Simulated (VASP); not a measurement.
Output of a VASP run:

### OSZICAR
```
       N       E                     dE             d eps       ncg     rms          rms(c)
DAV:   1     0.372266350757E+02    0.37227E+02   -0.56730E+03   320   0.115E+03
DAV:   2    -0.465759719889E+01   -0.41884E+02   -0.39839E+02   400   0.188E+02
DAV:   3    -0.104073927680E+02   -0.57498E+01   -0.57342E+01   548   0.532E+01
DAV:   4    -0.107664342468E+02   -0.35904E+00   -0.35858E+00   478   0.128E+01
DAV:   5    -0.107707119388E+02   -0.42777E-02   -0.42775E-02   476   0.166E+00    0.282E+00
DAV:   6    -0.105975535428E+02    0.17316E+00   -0.32957E-01   350   0.261E+00    0.179E+00
DAV:   7    -0.105934734029E+02    0.40801E-02   -0.16715E-01   434   0.207E+00    0.772E-01
DAV:   8    -0.106066376324E+02   -0.13164E-01   -0.28522E-02   390   0.113E+00    0.218E-01
DAV:   9    -0.106068958595E+02   -0.25823E-03   -0.13803E-03   452   0.224E-01    0.110E-01
DAV:  10    -0.106076459931E+02   -0.75013E-03   -0.17420E-03   346   0.242E-01    0.536E-02
DAV:  11    -0.106076588785E+02   -0.12885E-04   -0.96146E-05   414   0.607E-02    0.152E-02
DAV:  12    -0.106076691859E+02   -0.10307E-04   -0.36705E-05   340   0.361E-02    0.297E-03
DAV:  13    -0.106076688253E+02    0.36057E-06   -0.51099E-07   402   0.455E-03
   1 F= -.10607669E+02 E0= -.10607669E+02  d E =-.106077E+02
```

### OUTCAR
```
------------------------ aborting loop because EDIFF is reached ----------------------------------------
  FORCE on cell =-STRESS in cart. coord.  units (eV):
  Direction    XX          YY          ZZ          XY          YZ          ZX
  --------------------------------------------------------------------------------------
  Total        0.0139216      0.0139216      0.0139216     -0.0000000      0.0000000     -0.0000000
  in kB        0.3978288      0.3978288      0.3978288     -0.0000000      0.0000000     -0.0000000
  external PRESSURE =       0.3978288 kB  Pullay stress =       0.0000000 kB
  volume of cell :       56.07
      direct lattice vectors                 reciprocal lattice vectors
     0.000000000  3.037787086  3.037787086    -0.164593497  0.164593497  0.164593497
     3.037787086  0.000000000  3.037787086     0.164593497 -0.164593497  0.164593497
     3.037787086  3.037787086  0.000000000     0.164593497  0.164593497 -0.164593497
 POSITION                                       TOTAL-FORCE (eV/Angst)
 -----------------------------------------------------------------------------------
      1.51889      1.51889      1.51889         0.000000      0.000000      0.000000
      4.55668      4.55668      4.55668        -0.000000     -0.000000     -0.000000
      0.00000      0.00000      0.00000         0.000000      0.000000      0.000000
 -----------------------------------------------------------------------------------
    total drift:                                0.000000     -0.000000      0.000000
  FREE ENERGIE OF THE ION-ELECTRON SYSTEM (eV)
  ---------------------------------------------------
  free  energy   TOTEN  =       -10.6076688253 eV

  energy  without entropy=      -10.6076688253  energy(sigma->0) =      -10.60766883

 reached required accuracy - stopping structural energy minimisation
```
(Selected blocks of OUTCAR.)

POSCAR:
```
Li2Se
1
   -0.0000000000     3.0377870861     3.0377870861
    3.0377870861    -0.0000000000     3.0377870861
    3.0377870861     3.0377870861     0.0000000000
Li Se
2 1
Direct
  0.2500000000   0.2500000000   0.2500000000
  0.7500000000   0.7500000000   0.7500000000
  0.0000000000   0.0000000000   0.0000000000
```

Write an INCAR and KPOINTS that could have produced this output.

Several could match; the one computed here: the input of the run itself, revPBE GGA, plane waves, VASP's PBE PAW potentials (set 64).

File KPOINTS:
```
Automatic mesh
0
Gamma
6 6 6
0 0 0
```

**INCAR**
```
ALGO  =  Normal
EDIFF  =  1E-6
EDIFFG  =  -0.02
ENCUT  =  520
GGA  =  RE
IBRION  =  2
ISIF  =  3
ISMEAR  =  0
LASPH  =  .True.
LCHARG  =  .False.
LMAXMIX  =  4
LREAL  =  .False.
LWAVE  =  .False.
NELM  =  100
NSW  =  60
PREC  =  Accurate
SIGMA  =  0.05
SYSTEM  =  Li2Se
```

POTCAR, in this order: Li_sv Se (PBE.64 set). Program: vasp_std.

The compound is Li2Se in the antifluorite structure. It was relaxed first. The start is the result of an earlier pass.
